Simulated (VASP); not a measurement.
```
MoSe2
1.0
    3.26886     0.00000     0.00000
   -1.63443     2.83091     0.00000
    0.00000     0.00000     7.25465
Mo Se
1 2
Cartesian
  0.00000   0.00000   0.00000
  0.00000   1.88728   1.66561
  0.00000   1.88728   5.58903
```

Method: PBEsol GGA, VASP's PBE PAW potentials (set 64) (plane waves; VASP 6.6.1). Numerical set-up: 400 eV cut-off, Gaussian smearing of 0.050 eV, potentials Mo_sv Se.

Without a dispersion term in the relaxation, distances and binding between the weakly bound layers, chains or molecules are unreliable, and so is what depends on them.

Problem. Predict the band gap (along the path) with the smallest direct gap where there is one.

Solution. 
| Item | Value |
|---|---|
| band gap (along the path) | 1.31 eV |
| smallest direct gap (along the path) | 1.56 eV |

The absolute energy has meaning only against runs of the same code, potentials and settings.

The structure comes from a computed database's MoSe2 entry (P-6m2); how it stands against other phases isn't given here. It was relaxed first, which changed the volume by -60 %.
